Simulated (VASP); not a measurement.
# ReTc (P4/mmm) in VASP: relaxation of cell and atoms with r2SCAN

Aim: the relaxation of cell and atoms of ReTc with r2SCAN.

Everything below comes from runs of VASP 6.6.1. Logs are shortened: lines on timing, memory, paths and dates and some standing lists are left out, and cuts for length are marked.

### 1 The cell of the first run

Symmetry: P4/mmm, No. 123, tetragonal system. The conventional cell has a = 2.737 Å, b = 2.737 Å, c = 3.870 Å, α = 90.00°, β = 90.00°, γ = 90.00°. Within 3.6 Å of Tc (site symmetry 4/mmm) lie 4 Tc at 2.74 Å and 8 Re at 2.74 Å. Re (site symmetry 4/mmm) has 8 Tc at 2.74 Å and 4 Re at 2.74 Å within 3.6 Å.

### 2 Relaxation of cell and atoms, r2SCAN

POSCAR reads:

```
ReTc
1.0
    3.8700000000      0.0000000000      0.0000000000
    0.0000000000      3.8700000000      0.0000000000
    0.0000000000      0.0000000000      3.8700000000
Tc Re
2 2
Direct
    0.0000000000      0.0000000000      0.0000000000
    0.0000000000      0.5000000000      0.5000000000
    0.5000000000      0.0000000000      0.5000000000
    0.5000000000      0.5000000000      0.0000000000
```

INCAR.step1 reads:

```
SYSTEM = ReTc
ALGO     = Normal         ! electronic algorithm
EDIFF    = 1E-4           ! SCF threshold, eV
ENCUT    = 600            ! plane-wave cutoff, eV
GGA      = PE             ! functional
ISMEAR   = 0              ! smearing method
LASPH    = .True.         ! aspherical terms in the spheres
LCHARG   = .False.        ! write CHGCAR
LREAL    = .False.        ! projectors in reciprocal space
LWAVE    = .True.         ! write WAVECAR
NELM     = 100            ! most SCF steps
PREC     = Accurate       ! precision mode
SIGMA    = 0.05           ! smearing width, eV
```

INCAR.step2 reads:

```
SYSTEM = ReTc
ALGO     = Normal         ! electronic algorithm
EDIFF    = 1E-6           ! SCF threshold, eV
EDIFFG   = -0.01          ! ionic threshold
ENCUT    = 600            ! plane-wave cutoff, eV
IBRION   = 2              ! ionic algorithm
ISIF     = 3              ! what is computed and relaxed
ISMEAR   = 0              ! smearing method
ISTART   = 1            
LASPH    = .True.         ! aspherical terms in the spheres
LCHARG   = .False.        ! write CHGCAR
LMIXTAU  = .True.       
LREAL    = .False.        ! projectors in reciprocal space
LWAVE    = .False.        ! write WAVECAR
METAGGA  = R2SCAN         ! meta-GGA
NELM     = 100            ! most SCF steps
NSW      = 80             ! ionic steps
PREC     = Accurate       ! precision mode
SIGMA    = 0.05           ! smearing width, eV
```

KPOINTS reads:

```
k-points
0
Gamma
  5 5 5
  0 0 0
```

Potentials or basis: VASP PAW PBE potentials, release 64 (Tc_pv, Re).

On the command line:

```console
$ cat potpaw_PBE.64/Tc_pv/POTCAR potpaw_PBE.64/Re/POTCAR > POTCAR
$ cp INCAR.step1 INCAR
$ mpirun -np 1 vasp_std > vasp.out
$ cp INCAR.step2 INCAR
$ mpirun -np 1 vasp_std > vasp.out
```

OUTCAR:

```text
SYSTEM = ReTc
   EDIFF = 1E-6
   EDIFFG = -0.01
   ENCUT = 600
   IBRION = 2
   ISIF = 3
   ISMEAR = 0
   ISTART = 1
   LASPH = .True.
   LREAL = .False.
   METAGGA = R2SCAN
   NELM = 100
   NSW = 80
   PREC = Accurate

 ion  position               nearest neighbor table
   1  0.000  0.000  0.000-   2 2.74   3 2.74   4 2.74   2 2.74   3 2.74   2 2.74   4 2.74   2 2.74
                             3 2.74   4 2.74   3 2.74   4 2.74
   2  0.000  0.500  0.500-   1 2.74   3 2.74   4 2.74   1 2.74   4 2.74   1 2.74   3 2.74   1 2.74
                             3 2.74   4 2.74   4 2.74   3 2.74
   3  0.500  0.000  0.500-   1 2.74   2 2.74   4 2.74   1 2.74   4 2.74   2 2.74   4 2.74   4 2.74
                             1 2.74   2 2.74   1 2.74   2 2.74
   4  0.500  0.500  0.000-   1 2.74   2 2.74   3 2.74   2 2.74   3 2.74   1 2.74   3 2.74   3 2.74
                             1 2.74   2 2.74   2 2.74   1 2.74

  LATTYP: Found a simple cubic cell.
 ALAT       =     3.8700000000

  Lattice vectors:

 A1 = (   3.8700000000,   0.0000000000,   0.0000000000)
 A2 = (   0.0000000000,   3.8700000000,   0.0000000000)
 A3 = (   0.0000000000,   0.0000000000,   3.8700000000)

Analysis of symmetry for initial positions (statically):
=====================================================================
 Subroutine PRICEL returns following result:

  LATTYP: Found a simple tetragonal cell.
 ALAT       =     2.7365032432
 C/A-ratio  =     1.4142135624

  Lattice vectors:

 A1 = (   0.0000000000,   1.9350000000,  -1.9350000000)
 A2 = (   0.0000000000,   1.9350000000,   1.9350000000)
 A3 = (   3.8700000000,   0.0000000000,   0.0000000000)

   2 primitive cells build up your supercell.

 Routine SETGRP: Setting up the symmetry group for a
 simple cubic supercell.

 Subroutine GETGRP returns: Found 16 space group operations
 (whereof 16 operations were pure point group operations)
 out of a pool of 48 trial point group operations.

The static configuration has the point symmetry D_4h.

Analysis of symmetry for dynamics (positions and initial velocities):
=====================================================================
 Subroutine PRICEL returns following result:

  LATTYP: Found a simple tetragonal cell.
 ALAT       =     2.7365032432
 C/A-ratio  =     1.4142135624

  Lattice vectors:

 A1 = (   0.0000000000,   1.9350000000,  -1.9350000000)
 A2 = (   0.0000000000,   1.9350000000,   1.9350000000)
 A3 = (   3.8700000000,   0.0000000000,   0.0000000000)

   2 primitive cells build up your supercell.

 Routine SETGRP: Setting up the symmetry group for a
 simple cubic supercell.

 Subroutine GETGRP returns: Found 16 space group operations
 (whereof 16 operations were pure point group operations)
 out of a pool of 48 trial point group operations.

The dynamic configuration has the point symmetry D_4h.

 Subroutine INISYM returns: Found 16 space group operations
 (whereof 16 operations are pure point group operations),
 and found     2 'primitive' translations

----------------------------------------------------------------------------------------

                                     Primitive cell

  volume of cell :      28.9803

  direct lattice vectors                    reciprocal lattice vectors
     0.000000000  1.935000000 -1.935000000     0.000000000  0.258397933 -0.258397933
     0.000000000  1.935000000  1.935000000     0.000000000  0.258397933  0.258397933
     3.870000000  0.000000000  0.000000000     0.258397933  0.000000000  0.000000000

  length of vectors
     2.736503243  2.736503243  3.870000000     0.365429861  0.365429861  0.258397933

  position of ions in fractional coordinates (direct lattice)
     0.000000000  0.000000000  0.000000000
     0.500000000  0.500000000  0.500000000

  ion indices of the primitive-cell ions
   primitive index   ion index
                 1           1
                 2           3

----------------------------------------------------------------------------------------

 KPOINTS: k-points

Automatic generation of k-mesh.
 Grid dimensions read from file:
 generate k-points for:    5    5    5

 Generating k-lattice:

  Cartesian coordinates                     Fractional coordinates (reciprocal lattice)
     0.051679587  0.000000000  0.000000000     0.200000000  0.000000000  0.000000000
     0.000000000  0.051679587  0.000000000     0.000000000  0.200000000  0.000000000
     0.000000000  0.000000000  0.051679587     0.000000000  0.000000000  0.200000000

  Length of vectors
     0.051679587  0.051679587  0.051679587

  Shift w.r.t. Gamma in fractional coordinates (k-lattice)
     0.000000000  0.000000000  0.000000000

 Subroutine IBZKPT returns following result:
 ===========================================

 Found     18 irreducible k-points:

 Following reciprocal coordinates:
            Coordinates               Weight
  0.000000  0.000000  0.000000      1.000000
  0.200000  0.000000  0.000000      2.000000
  0.000000  0.200000  0.000000      4.000000
  0.400000  0.000000  0.000000      2.000000
  0.000000  0.400000  0.000000      4.000000
  0.200000  0.200000  0.000000      8.000000
[... 10 lines left out ...]
  0.200000  0.400000  0.400000      8.000000
  0.400000  0.400000  0.400000      8.000000
   k-points           NKPTS =     18   k-points in BZ     NKDIM =     18   number of bands    NBANDS=     24
   number of dos      NEDOS =    301   number of ions     NIONS =      4
   total plane-waves  NPLWV =  32768
   dimension x,y,z NGX =    32 NGY =   32 NGZ =   32
   dimension x,y,z NGXF=    64 NGYF=   64 NGZF=   64
   ions per type =               2   2
   NGX,Y,Z   is equivalent  to a cutoff of  13.75, 13.75, 13.75 a.u.
   NGXF,Y,Z  is equivalent  to a cutoff of  27.49, 27.49, 27.49 a.u.
 SYSTEM =  ReTc
   PREC   = accura    normal or accurate (medium, high low for compatibility)
   ISTART =      1    job   : 0-new  1-cont  2-samecut
   ICHARG =      0    charge: 1-file 2-atom 10-const
   ISPIN  =      1    spin polarized calculation?
   LNONCOLLINEAR =      F non collinear calculations
   LSORBIT =      F    spin-orbit coupling
   LASPH  =      T    aspherical Exc in radial PAW
   ENCUT  =  600.0 eV  44.10 Ry    6.64 a.u.   7.73  7.73  7.73*2*pi/ulx,y,z
   NELM   =    100;   NELMIN=  2; NELMDL=  0     # of ELM steps
   EDIFF  = 0.1E-05   stopping-criterion for ELM
   LREAL  =      F    real-space projection
   EDIFFG = -.1E-01   stopping-criterion for IOM
   NSW    =     80    number of steps for IOM
   IBRION =      2    ionic relax: 0-MD 1-quasi-New 2-CG
   NFREE  =      1    steps in history (QN), initial steepest desc. (CG)
   ISIF   =      3    stress and relaxation
   ISYM   =      2    0-nonsym 1-usesym 2-fastsym
   POTIM  = 0.5000    time-step for ionic-motion
   TEBEG  =    0.0;   TEEND  =   0.0 temperature during run
   PSTRESS=    0.0 pullay stress
   NELECT =      40.0000    total number of electrons
   NUPDOWN=      -1.0000    fix difference up-down
   EMIN   =  10.00;   EMAX   =-10.00  energy-range for DOS
   EFERMI =   0.00;   METHOD = LEGACY
   ISMEAR =     0;   SIGMA  =   0.05  broadening in eV -4-tet -1-fermi 0-gaus
   EFERMI_NEDOS =   21; number of points for ismear=-14 and -15
   IALGO  =     38    algorithm
   IMIX   =      4    mixing-type and parameters
     AMIX     =   0.40;   BMIX     =  1.00
     AMIX_MAG =   1.60;   BMIX_MAG =  1.00
  volume/ion in A,a.u.               =      14.49        97.78
  Fermi-wavevector in a.u.,A,eV,Ry     =   1.446718  2.733900 28.476895  2.092993
  Thomas-Fermi vector in A             =   2.564755
   LORBIT       =      0    0 simple, 1 ext, 2 COOP (PROOUT), +10 PAW based schemes
   METAGGA = R2SCAN    functional components
   LHFCALC =     F    Hartree Fock is set to
   AEXX    =    0.0000 exact exchange contribution
   IVDW    =     0    specifies the selected vdW correction
   LEPSILON=     F    determine dielectric tensor
   LRPA    =     F    only Hartree local field effects (RPA)
 conjugate gradient relaxation of ions
 non-spin polarized calculation
 Gauss-broadening in eV      SIGMA  =   0.05
  energy-cutoff  :      600.00
  volume of cell :       57.96
 maximum number of plane-waves:      1951
 NGX is ok and might be reduce to    32
   NGX = 15   NGY = 15   NGZ = 15

--------------------------------------- Ionic step        1  -------------------------------------------

 number of electron      40.0000002 magnetization

 Free energy of the ion-electron system (eV)
  ---------------------------------------------------
  ext. energy  EPLUGINS =         0.00000000
  ---------------------------------------------------
  free energy    TOTEN  =      -156.58464079 eV

  energy without entropy =     -156.57989656  energy(sigma->0) =     -156.58226868

------------------------ aborting loop because EDIFF is reached ----------------------------------------

  FORCE on cell =-STRESS in cart. coord.  units (eV):
  Direction    XX          YY          ZZ          XY          YZ          ZX
  --------------------------------------------------------------------------------------
  -------------------------------------------------------------------------------------
  Total        1.0377307      0.6562421      0.6562421     -0.0000000      0.0000000      0.0000000
  in kB       28.6854939     18.1401869     18.1401869     -0.0000000      0.0000000      0.0000000
  external PRESSURE =      21.6552892 kB  Pullay stress =       0.0000000 kB
[... 23 lines left out ...]
  energy  without entropy=     -156.5798965632  energy(sigma->0) =     -156.58226868

--------------------------------------- Ionic step        2  -------------------------------------------

 number of electron      39.9999999 magnetization

 E-fermi :   9.9305     XC(G=0): -14.8954

 val. band max:        9.9263289438   @ k =   0.4000   0.4000   0.0000
 cond. band min:       9.9546468513   @ k =   0.4000   0.2000   0.2000
 fundamental gap:      0.0283179075
 Fermi energy:         9.9304680024

 k-point     1 :       0.0000    0.0000    0.0000
  band No.  band energies     occupation
      1     -30.5416      2.00000
      2     -30.5416      2.00000
      3     -30.3191      2.00000
      4     -30.1864      2.00000
      5     -29.9658      2.00000
      6     -29.9658      2.00000
[... 548 lines left out ...]
  energy  without entropy=     -156.5822717823  energy(sigma->0) =     -156.58468066

--------------------------------------- Ionic step        4  -------------------------------------------

 number of electron      40.0000002 magnetization

 Free energy of the ion-electron system (eV)
  ---------------------------------------------------
  ext. energy  EPLUGINS =         0.00000000
  ---------------------------------------------------
  free energy    TOTEN  =      -156.58727653 eV

  energy without entropy =     -156.58247699  energy(sigma->0) =     -156.58487676

 E-fermi :  10.2549     XC(G=0): -15.0399

 val. band max:       10.2471316683   @ k =   0.4000   0.4000   0.0000
 cond. band min:      10.2790823421   @ k =   0.4000   0.2000   0.2000
 fundamental gap:      0.0319506738
 Fermi energy:        10.2548696858

 k-point     1 :       0.0000    0.0000    0.0000
  band No.  band energies     occupation
      1     -30.2376      2.00000
      2     -30.2376      2.00000
      3     -29.9990      2.00000
      4     -29.8568      2.00000
      5     -29.6202      2.00000
      6     -29.6202      2.00000
[... 506 lines left out ...]
  FREE ENERGIE OF THE ION-ELECTRON SYSTEM (eV)
  ---------------------------------------------------
  free  energy   TOTEN  =      -156.5872765334 eV

  energy  without entropy=     -156.5824769877  energy(sigma->0) =     -156.58487676

 reached required accuracy - stopping structural energy minimisation
```

It took 11 min on 1 thread of AMD EPYC 9755, shared host; peak memory 0.18 GiB.

Results:

- Free energy: -156.5873 eV
- Relaxed volume: 14.57 Å³/atom
- Relaxed cell: a = 3.887 Å, b = 3.873 Å, c = 3.873 Å, α = 90.00°, β = 90.00°, γ = 90.00°
- Space group after relaxing (to 0.1 Å): P4/mmm (No. 123)
- Energy gained by relaxing: 0.7 meV/atom
- Ionic steps: 4
- Pressure after relaxing: 0.0 GPa
- Band gap on the k mesh: zero (bands 20 and 21 overlap by 4.19 eV)

Step by step:
| step | energy change (eV) | largest force (eV/Å) | pressure (GPa) | volume (Å³) |
| --- | --- | --- | --- | --- |
| 1 | 0.0000 | 0.0000 | 2.17 | 57.96 |
| 2 | 0.0298 | 0.0000 | -7.67 | 59.62 |
| 3 | -0.0024 | 0.0000 | -0.09 | 58.31 |
| 4 | -0.0026 | 0.0000 | 0.02 | 58.30 |

Final structure:
```
CELL_PARAMETERS angstrom
3.88724 0.00000 0.00000
0.00000 3.87267 0.00000
0.00000 0.00000 3.87267
ATOMIC_POSITIONS crystal
Tc 0.00000 0.00000 0.00000
Tc 0.00000 0.50000 0.50000
Re 0.50000 0.00000 0.50000
Re 0.50000 0.50000 0.00000
```

Caveat: the PAW data sets were made with another functional, which shifts forces and pressure a little; spin-orbit coupling is left out, which moves the levels of the heavy elements.

The gap in the log of VASP goes by the Fermi energy; the results here count the filled bands.